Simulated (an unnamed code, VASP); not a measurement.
# Cross-check of HfO2 between VASP and the unnamed code

Wanted: the spread between two codes on one cell, functional and k mesh. The cell is taken from a series of runs on this material, whose earlier steps may have relaxed, scaled, displaced or heated it; both programs get it as it stands.

Calculated with the unnamed code; plane waves, with VASP 6.6.1 beside it; PBE.

**1. Starting point**

The cell holds 3 atoms: 1 Hf and 2 O. Its edges and angles: a = 3.118 Å, b = 3.189 Å, c = 28.700 Å, α = 90.0°, β = 90.0°, γ = 119.3°. Vacuum lies along c.

Structure file:

```xyz
3
Lattice="3.1181 0.0000 0.0000 -1.5591 2.7814 0.0000 0.0000 0.0000 28.7000" Properties=species:S:1:pos:R:3
Hf    0.0000    1.8543   10.0000
O     1.5591    0.9271   11.1589
O     1.5591    0.9271    8.8411
```

**2. VASP: zone-centre phonons, PBE, pair 1**

Second derivatives magnify differences that forces hide, and they need a tight electronic threshold.

Lines of VASP's logs that name or quote its potential files are left out.

Input file INCAR:

```
SYSTEM = HfO2
PREC = Accurate
ENCUT = 600
EDIFF = 1E-08
NELM = 120
ISMEAR = 0
SIGMA = 0.01
LREAL = .FALSE.
ALGO = Normal
GGA = PE
NBANDS = 17
LASPH = .TRUE.
LORBIT = 11
LWAVE = .FALSE.
LCHARG = .FALSE.
ISIF = 2
IBRION = 8
GGA_COMPAT = .FALSE.
EFERMI = MIDGAP
NELMDL = -8
KPAR = 2
```

Input file POSCAR:

```
HfO2
1.0
    3.1181450886      0.0000000000      0.0000000000
   -1.5590725443      2.7814046452      0.0000000000
    0.0000000000      0.0000000000     28.7000000000
Hf O
1 2
Direct
    0.3333307265      0.6666614530      0.3484320557
    0.6666679701      0.3333359402      0.3888127526
    0.6666679701      0.3333359402      0.3080513588
```

Input file KPOINTS:

```
Automatic mesh
0
Gamma
12 12 1
0 0 0
```

PAW data sets: Hf_pv and O (PBE family, release 64).

Run with:

```console
$ mpirun -np 2 vasp_std
```

Numbers of over 12 decimals in the logs are rounded to 6 here.

The program printed:

```text
[banner, memory and clock lines left out]
running    2 mpi-ranks, on    1 nodes
 distrk:  each k-point on    1 cores,    2 groups
 distr:  one band on    1 cores,    1 groups

 POSCAR found type information on POSCAR HfO
 POSCAR found :  2 types and       3 ions
 LDA part: xc-table for (Slater+PW92), standard interpolation
 POSCAR, INCAR and KPOINTS ok, starting setup
 FFT: planning ... GRIDC
 FFT: planning ... GRID_SOFT
 FFT: planning ... GRID
 WAVECAR not read
 entering main loop
       N       E                     dE             d eps       ncg     rms          rms(c)
DAV:   1     0.150329109723E+03    0.15033E+03   -0.10773E+04  1806   0.107E+03
DAV:   2    -0.115468789458E+02   -0.16188E+03   -0.15607E+03  2037   0.222E+02
DAV:   3    -0.334503926251E+02   -0.21904E+02   -0.21832E+02  1792   0.840E+01
DAV:   4    -0.338401765324E+02   -0.38978E+00   -0.38852E+00  2276   0.123E+01
DAV:   5    -0.338437997474E+02   -0.36232E-02   -0.36187E-02  1990   0.114E+00
DAV:   6    -0.338438795884E+02   -0.79841E-04   -0.79805E-04  2152   0.166E-01
DAV:   7    -0.338438823974E+02   -0.28090E-05   -0.28083E-05  2091   0.285E-02
DAV:   8    -0.338438825147E+02   -0.11730E-06   -0.11721E-06  2169   0.564E-03    0.461E+01
DAV:   9    -0.283826454904E+02    0.54612E+01   -0.27166E+01  1622   0.351E+01    0.442E+01
DAV:  10    -0.281626740531E+02    0.21997E+00   -0.17140E+00  1817   0.921E+00    0.327E+01
DAV:  11    -0.281228955776E+02    0.39778E-01   -0.47638E-01  1832   0.617E+00    0.102E+01
DAV:  12    -0.280947297545E+02    0.28166E-01   -0.56267E-02  1645   0.194E+00    0.120E+00
DAV:  13    -0.280947898913E+02   -0.60137E-04   -0.44430E-03  2161   0.466E-01    0.618E-01
DAV:  14    -0.280947485611E+02    0.41330E-04   -0.18632E-04  1962   0.936E-02    0.287E-01
[...]
DAV:  23    -0.280950347916E+02   -0.59356E-05   -0.24812E-07  1861   0.114E-03    0.127E-04
DAV:  24    -0.280950361479E+02   -0.13563E-05   -0.18160E-08  1815   0.351E-04    0.323E-04
DAV:  25    -0.280950370827E+02   -0.93483E-06   -0.16858E-08  1630   0.316E-04    0.223E-04
DAV:  26    -0.280950374292E+02   -0.34650E-06   -0.34675E-09  1735   0.171E-04    0.137E-04
DAV:  27    -0.280950375069E+02   -0.77669E-07   -0.26712E-10  1542   0.888E-05    0.350E-05
DAV:  28    -0.280950375237E+02   -0.16827E-07    0.37998E-10  1131   0.380E-05    0.106E-05
DAV:  29    -0.280950375343E+02   -0.10540E-07    0.38770E-10  1182   0.332E-05    0.605E-06
DAV:  30    -0.280950375388E+02   -0.45279E-08    0.42316E-10  1025   0.200E-05
   1 F= -.28095038E+02 E0= -.28095038E+02  d E =0.000000E+00
 Linear response reoptimize wavefunctions to high precision
DAV:   1    -0.280950375379E+02    0.89995E-09    0.42367E-10  1296   0.697E-06
DAV:   2    -0.280950375379E+02   -0.43656E-10    0.42329E-10   827   0.204E-06
 Linear response DOF=           6
 Linear response progress:
  Degree of freedom:   1/  6
       N       E                     dE             d eps       ncg     rms          rms(c)
RMM:   1    -0.217257214247E+00   -0.21726E+00    0.27866E+00  2931   0.103E+01
RMM:   2    -0.211495748021E+00    0.57615E-02   -0.30042E-02  3896   0.119E+00    0.101E+00
RMM:   3    -0.210697887532E+00    0.79786E-03   -0.10120E-03  4703   0.180E-01    0.572E-01
RMM:   4    -0.209904306530E+00    0.79358E-03   -0.21858E-04  5256   0.982E-02    0.190E-01
RMM:   5    -0.209635900626E+00    0.26841E-03   -0.42985E-05  5336   0.341E-02    0.241E-02
RMM:   6    -0.209652571488E+00   -0.16671E-04   -0.70259E-06  5226   0.118E-02    0.219E-02
RMM:   7    -0.209651147170E+00    0.14243E-05   -0.21601E-06  5811   0.313E-03    0.202E-02
RMM:   8    -0.209640802040E+00    0.10345E-04   -0.10594E-06  5087   0.227E-03    0.748E-03
RMM:   9    -0.209642039094E+00   -0.12371E-05   -0.87625E-06  5363   0.826E-04    0.344E-03
RMM:  10    -0.209641694792E+00    0.34430E-06   -0.45244E-06  5874   0.298E-04    0.942E-04
RMM:  11    -0.209641598483E+00    0.96310E-07   -0.21370E-06  5570   0.114E-04    0.201E-04
RMM:  12    -0.209641671052E+00   -0.72570E-07   -0.12021E-06  5912   0.541E-05    0.179E-04
RMM:  13    -0.209641716715E+00   -0.45662E-07   -0.62079E-07  5734   0.296E-05    0.594E-06
RMM:  14    -0.209641731626E+00   -0.14911E-07   -0.32833E-07  5582   0.173E-05    0.448E-05
RMM:  15    -0.209641731956E+00   -0.33088E-09   -0.16720E-07  4918   0.120E-05    0.124E-05
RMM:  16    -0.209641732399E+00   -0.44246E-09   -0.86013E-08  4433   0.931E-06    0.740E-07
 first order change of Fermi-energy   0.33817E-03
 force on displaced ion       1 direction 1 : -11.456   0.002   0.000
 Linear response progress:
  Degree of freedom:   2/  6
       N       E                     dE             d eps       ncg     rms          rms(c)
RMM:   1    -0.219771750061E+00   -0.21977E+00    0.27171E+00  1692   0.103E+01
RMM:   2    -0.213645445591E+00    0.61263E-02   -0.30220E-02  2261   0.118E+00    0.991E-01
RMM:   3    -0.212842823962E+00    0.80262E-03   -0.96846E-04  2741   0.179E-01    0.558E-01
RMM:   4    -0.212085893108E+00    0.75693E-03   -0.16938E-04  2997   0.947E-02    0.191E-01
RMM:   5    -0.211813098670E+00    0.27279E-03   -0.16612E-05  3043   0.347E-02    0.212E-02
RMM:   6    -0.211831961288E+00   -0.18863E-04   -0.29067E-05  3007   0.120E-02    0.198E-02
RMM:   7    -0.211829580154E+00    0.23811E-05   -0.14208E-05  3331   0.326E-03    0.178E-02
[...]
RMM:  13    -0.301044389807E+00   -0.52438E-06    0.87967E-06  2909   0.104E-03    0.125E-03
RMM:  14    -0.301046026986E+00   -0.16372E-05   -0.50926E-06  2902   0.980E-04    0.685E-04
RMM:  15    -0.301045623916E+00    0.40307E-06   -0.31143E-06  2932   0.344E-04    0.190E-04
RMM:  16    -0.301045501615E+00    0.12230E-06   -0.16430E-06  2911   0.248E-04    0.112E-04
RMM:  17    -0.301045617841E+00   -0.11623E-06   -0.15777E-07  2845   0.158E-04    0.803E-05
RMM:  18    -0.301045629648E+00   -0.11807E-07    0.13637E-07  2980   0.673E-05    0.573E-05
RMM:  19    -0.301045677650E+00   -0.48002E-07   -0.17595E-07  2871   0.116E-04    0.387E-05
RMM:  20    -0.301045691847E+00   -0.14197E-07    0.35127E-08  2873   0.485E-05    0.111E-05
RMM:  21    -0.301045682479E+00    0.93675E-08    0.28559E-07  2805   0.349E-05    0.170E-05
RMM:  22    -0.301045679765E+00    0.27148E-08    0.27768E-07  2803   0.149E-05    0.319E-06
RMM:  23    -0.301045683003E+00   -0.32381E-08   -0.85530E-08  2666   0.129E-05    0.390E-06
 first order change of Fermi-energy   0.11092E-03
 force on displaced ion       1 direction 3 :   0.000  -0.003 -26.100
 Linear response progress:
  Degree of freedom:   4/  6
       N       E                     dE             d eps       ncg     rms          rms(c)
RMM:   1    -0.360639812341E+00   -0.36064E+00    0.30486E-01  5767   0.382E+00
RMM:   2    -0.357489838548E+00    0.31500E-02   -0.84374E-03  3828   0.621E-01    0.578E-01
RMM:   3    -0.358767548177E+00   -0.12777E-02   -0.73042E-04  3848   0.177E-01    0.348E-01
RMM:   4    -0.361100660449E+00   -0.23331E-02   -0.68064E-04  3741   0.181E-01    0.297E-02
RMM:   5    -0.360776120645E+00    0.32454E-03   -0.41983E-05  4138   0.358E-02    0.203E-02
RMM:   6    -0.360665789494E+00    0.11033E-03   -0.37043E-06  4299   0.126E-02    0.104E-02
RMM:   7    -0.360670525656E+00   -0.47362E-05   -0.40523E-07  4427   0.347E-03    0.616E-03
RMM:   8    -0.360669590204E+00    0.93545E-06   -0.28142E-08  4723   0.105E-03    0.399E-03
RMM:   9    -0.360672010684E+00   -0.24205E-05   -0.12725E-08  4593   0.600E-04    0.191E-03
RMM:  10    -0.360673965302E+00   -0.19546E-05   -0.27017E-09  4508   0.550E-04    0.253E-04
RMM:  11    -0.360673157561E+00    0.80774E-06    0.68722E-09  4464   0.112E-04    0.570E-05
RMM:  12    -0.360673240013E+00   -0.82452E-07    0.14512E-08  4931   0.381E-05    0.267E-05
RMM:  13    -0.360673323715E+00   -0.83702E-07   -0.48756E-09  4863   0.199E-05    0.177E-05
RMM:  14    -0.360673304614E+00    0.19100E-07    0.13934E-09  4671   0.153E-05    0.629E-06
RMM:  15    -0.360673310766E+00   -0.61515E-08    0.15613E-08  4085   0.133E-05    0.340E-06
 first order change of Fermi-energy  -0.39700E-04
 force on displaced ion       2 direction 1 :  -1.379   0.050  -0.004
 Linear response progress:
  Degree of freedom:   5/  6
       N       E                     dE             d eps       ncg     rms          rms(c)
RMM:   1    -0.361836121791E+00   -0.36184E+00    0.30017E-01  3323   0.381E+00
RMM:   2    -0.357916349321E+00    0.39198E-02   -0.84270E-03  2209   0.620E-01    0.568E-01
RMM:   3    -0.359174828587E+00   -0.12585E-02   -0.77896E-04  2245   0.180E-01    0.343E-01
RMM:   4    -0.361487826350E+00   -0.23130E-02   -0.71128E-04  2162   0.183E-01    0.304E-02
RMM:   5    -0.361145558851E+00    0.34227E-03   -0.46228E-05  2461   0.377E-02    0.218E-02
RMM:   6    -0.361041593350E+00    0.10397E-03   -0.55038E-06  2553   0.138E-02    0.125E-02
RMM:   7    -0.361026380269E+00    0.15213E-04   -0.43988E-07  2687   0.338E-03    0.108E-02
RMM:   8    -0.361037217745E+00   -0.10837E-04   -0.13453E-07  2527   0.221E-03    0.380E-03
RMM:   9    -0.361035657103E+00    0.15606E-05   -0.28750E-08  2558   0.136E-03    0.561E-04
RMM:  10    -0.361038010747E+00   -0.23536E-05   -0.11348E-09  2713   0.299E-04    0.367E-04
RMM:  11    -0.361038712260E+00   -0.70151E-06    0.76807E-09  2572   0.165E-04    0.637E-05
RMM:  12    -0.361038661404E+00    0.50856E-07    0.21167E-08  2694   0.440E-05    0.387E-05
RMM:  13    -0.361038769712E+00   -0.10831E-06    0.30519E-08  2733   0.474E-05    0.223E-05
RMM:  14    -0.361038760864E+00    0.88474E-08    0.29312E-08  2683   0.250E-05    0.803E-06
 first order change of Fermi-energy  -0.76227E+00
 force on displaced ion       2 direction 2 :   0.000  -1.138   0.521
 Linear response progress:
  Degree of freedom:   6/  6
       N       E                     dE             d eps       ncg     rms          rms(c)
RMM:   1    -0.406399034468E+00   -0.40640E+00    0.26898E-01  3156   0.370E+00
RMM:   2    -0.398969241650E+00    0.74298E-02   -0.82541E-03  2152   0.600E-01    0.578E-01
RMM:   3    -0.399508347305E+00   -0.53911E-03   -0.14257E-03  2308   0.217E-01    0.422E-01
RMM:   4    -0.401039358641E+00   -0.15310E-02   -0.19464E-03  2440   0.246E-01    0.103E-01
RMM:   5    -0.400783480209E+00    0.25588E-03   -0.30373E-04  2283   0.993E-02    0.360E-02
RMM:   6    -0.400581584437E+00    0.20190E-03   -0.21578E-05  2509   0.261E-02    0.220E-02
RMM:   7    -0.400444933162E+00    0.13665E-03   -0.31298E-06  2539   0.140E-02    0.909E-03
RMM:   8    -0.400421496912E+00    0.23436E-04   -0.11172E-06  2518   0.394E-03    0.400E-03
RMM:   9    -0.400389910990E+00    0.31586E-04   -0.85310E-07  2524   0.313E-03    0.131E-03
RMM:  10    -0.400364145525E+00    0.25765E-04   -0.28462E-06  2667   0.473E-03    0.248E-03
RMM:  11    -0.400351686146E+00    0.12459E-04   -0.40676E-07  2636   0.185E-03    0.632E-04
RMM:  12    -0.400344902677E+00    0.67835E-05   -0.43878E-07  2732   0.119E-03    0.178E-04
RMM:  13    -0.400342924475E+00    0.19782E-05   -0.37029E-07  2793   0.967E-04    0.408E-04
RMM:  14    -0.400341899978E+00    0.10245E-05   -0.64619E-07  2757   0.413E-04    0.499E-05
RMM:  15    -0.400341152423E+00    0.74756E-06   -0.47303E-07  2791   0.230E-04    0.778E-05
RMM:  16    -0.400340678248E+00    0.47417E-06   -0.15133E-07  2783   0.151E-04    0.722E-05
RMM:  17    -0.400340478467E+00    0.19978E-06   -0.49129E-08  2768   0.111E-04    0.720E-06
RMM:  18    -0.400340422285E+00    0.56183E-07   -0.54579E-08  2752   0.844E-05    0.193E-05
RMM:  19    -0.400340383955E+00    0.38329E-07    0.42012E-08  2638   0.671E-05    0.262E-06
RMM:  20    -0.400340373542E+00    0.10413E-07    0.94349E-08  2555   0.274E-05    0.168E-06
RMM:  21    -0.400340363568E+00    0.99740E-08    0.73676E-08  2507   0.252E-05    0.138E-06
 first order change of Fermi-energy  -0.25035E+01
 force on displaced ion       2 direction 3 :   0.000   0.543 -20.051
 Linear response finished
```

Parts of OUTCAR (step 2):

```text
ion  position               nearest neighbor table
   1  0.333  0.667  0.348-   2 2.15   3 2.15   2 2.15   3 2.15   2 2.19   3 2.19
   2  0.667  0.333  0.389-   1 2.15   1 2.15   1 2.19
   3  0.667  0.333  0.308-   1 2.15   1 2.15   1 2.19

  LATTYP: Found a base centered orthorhombic cell.
 ALAT       =     3.1181450886
 B/A-ratio  =     1.7840123318
 C/A-ratio  =     9.2041900503

 Subroutine GETGRP returns: Found  4 space group operations
 (whereof  2 operations were pure point group operations)

The static configuration has the point symmetry C_1h.
 The point group associated with its full space group is C_2v.

 Found     43 irreducible k-points:

   k-points           NKPTS =     43   k-points in BZ     NKDIM =     43   number of bands    NBANDS=     17

   dimension x,y,z NGX =    28 NGY =   28 NGZ =  240
   dimension x,y,z NGXF=    56 NGYF=   56 NGZF=  480

   ENCUT  =  600.0 eV  44.10 Ry    6.64 a.u.   6.23  6.37 57.32*2*pi/ulx,y,z

   NELECT =      22.0000    total number of electrons

 k-points in reciprocal lattice and weights: Automatic mesh
   0.00000000  0.00000000  0.00000000       0.007
   0.08333333  0.00000000  0.00000000       0.028
   0.16666667  0.00000000  0.00000000       0.028
   0.25000000  0.00000000  0.00000000       0.028
   0.33333333  0.00000000  0.00000000       0.028
   0.41666667 -0.00000000  0.00000000       0.028
   0.50000000  0.00000000  0.00000000       0.014
   0.00000000  0.08333333  0.00000000       0.014
   0.08333333  0.08333333  0.00000000       0.028
[...]
0.16666667  0.41666667  0.00000000       0.014
   0.00000000  0.50000000  0.00000000       0.007

 average (electrostatic) potential at core
       1 -48.2523       2 -80.2431       3 -80.2431

  Total       -1.7043362     -3.1045181     -0.4287089      0.0000000      0.0000000      0.0000000
  in kB      -10.9704251    -19.9830781     -2.7595020      0.0000000      0.0000000      0.0000000
  external PRESSURE =     -11.2376684 kB  Pullay stress =       0.0000000 kB

  energy-cutoff  :      600.00
  volume of cell :      248.91
      direct lattice vectors                 reciprocal lattice vectors
     3.118145089  0.000000000  0.000000000     0.320703486  0.179765285  0.000000000
    -1.559072544  2.781404645  0.000000000     0.000000000  0.359530571  0.000000000
     0.000000000  0.000000000 28.700000000     0.000000000  0.000000000  0.034843206

 POSITION                                       TOTAL-FORCE (eV/Angst)
 -----------------------------------------------------------------------------------
      0.00000      1.85426     10.00000        -0.000000     -0.013521      0.000000
      1.55907      0.92714     11.15893         0.000000      0.006761     -0.149252
      1.55907      0.92714      8.84107         0.000000      0.006761      0.149252
 -----------------------------------------------------------------------------------
    total drift:                                0.000001      0.000277     -0.000112

 Eigenvectors and eigenvalues of the dynamical matrix
 ----------------------------------------------------

   1 f  =   20.332187 THz   127.750900 2PiTHz  678.208764 cm-1    84.087132 meV
             X         Y         Z           dx          dy          dz
      0.000000  1.854255 10.000000     0.000000   -0.009902    0.000000
      1.559073  0.927142 11.158926    -0.000000    0.016124   -0.706888
      1.559073  0.927142  8.841074    -0.000000    0.016124    0.706888

   2 f  =   15.343797 THz    96.407922 2PiTHz  511.813989 cm-1    63.456819 meV
             X         Y         Z           dx          dy          dz
      0.000000  1.854255 10.000000     0.000000    0.000000    0.389667
      1.559073  0.927142 11.158926    -0.000000    0.024558   -0.650751
      1.559073  0.927142  8.841074    -0.000000   -0.024558   -0.650751

   3 f  =   10.165790 THz    63.873540 2PiTHz  339.094239 cm-1    42.042308 meV
             X         Y         Z           dx          dy          dz
      0.000000  1.854255 10.000000     0.389609    0.000000    0.000000
      1.559073  0.927142 11.158926    -0.651232   -0.000000    0.000000
      1.559073  0.927142  8.841074    -0.651232   -0.000000    0.000000

   4 f  =    9.919962 THz    62.328961 2PiTHz  330.894325 cm-1    41.025649 meV
             X         Y         Z           dx          dy          dz
      0.000000  1.854255 10.000000    -0.000000    0.389580   -0.000000
      1.559073  0.927142 11.158926     0.000000   -0.651003   -0.017578
      1.559073  0.927142  8.841074     0.000000   -0.651003    0.017578

   5 f  =    0.007783 THz     0.048902 2PiTHz    0.259612 cm-1     0.032188 meV
             X         Y         Z           dx          dy          dz
      0.000000  1.854255 10.000000     0.000000   -0.000000   -0.920840
      1.559073  0.927142 11.158926     0.000000   -0.000784   -0.275728
      1.559073  0.927142  8.841074     0.000000    0.000784   -0.275728

   6 f/i=    0.003276 THz     0.020583 2PiTHz    0.109271 cm-1     0.013548 meV
             X         Y         Z           dx          dy          dz
      0.000000  1.854255 10.000000     0.920981    0.000000    0.000000
      1.559073  0.927142 11.158926     0.275495    0.000000    0.000000
      1.559073  0.927142  8.841074     0.275495    0.000000    0.000000

   7 f/i=    0.005125 THz     0.032201 2PiTHz    0.170952 cm-1     0.021195 meV
             X         Y         Z           dx          dy          dz
      0.000000  1.854255 10.000000     0.000000   -0.920940    0.000000
      1.559073  0.927142 11.158926     0.000000   -0.275563    0.000165
      1.559073  0.927142  8.841074     0.000000   -0.275563   -0.000165

   8 f/i=    6.747291 THz    42.394477 2PiTHz  225.065386 cm-1    27.904539 meV
             X         Y         Z           dx          dy          dz
      0.000000  1.854255 10.000000     0.000000   -0.000000    0.000000
      1.559073  0.927142 11.158926    -0.707107   -0.000000   -0.000000
      1.559073  0.927142  8.841074     0.707107    0.000000    0.000000

   9 f/i=    7.014359 THz    44.072516 2PiTHz  233.973822 cm-1    29.009044 meV
             X         Y         Z           dx          dy          dz
      0.000000  1.854255 10.000000    -0.000000   -0.000000    0.014563
      1.559073  0.927142 11.158926     0.000000   -0.706680   -0.022309
      1.559073  0.927142  8.841074    -0.000000    0.706680   -0.022309

 ELASTIC MODULI CONTR FROM IONIC RELAXATION (kBar)
 Direction    XX          YY          ZZ          XY          YZ          ZX
 --------------------------------------------------------------------------------
 XX         -13.3112    -12.8674    -79.2377     -0.0000      0.0000     -0.0000
 YY         -12.8674    -19.0903    -74.3852     -0.0000      0.0000     -0.0000
 ZZ         -79.2377    -74.3852   -472.4122     -0.0000      0.0000     -0.0000
 XY          -0.0000     -0.0000     -0.0000     -0.5843      0.0000     -0.0000
 YZ           0.0000      0.0000      0.0000      0.0000     -0.4329      0.0000
 ZX          -0.0000     -0.0000     -0.0000     -0.0000      0.0000      0.0000
 --------------------------------------------------------------------------------
```

The gap is read on the k-mesh alone, so it is an upper bound where the band edges lie off the mesh. Harder data sets than Hf_pv exist (the GW ones), and pressures, volumes and forces can shift noticeably with them.

(Part 1 of 2 ends here.)

[Lines on the potential files, build, host, timing and source positions are cut from VASP's logs without a mark.]

[Logs are printed without paths, hosts, clocks, repeated set-up lines and the standing remarks that a program may print on its own settings, such as how far it seeks lower states.]

[Hosts, paths, dates, database ids (printed as entryN), source tags and the programs' standing remarks are cut or masked in the printed files.]

[VASP runs that did not converge can be left out without a line of their own.]
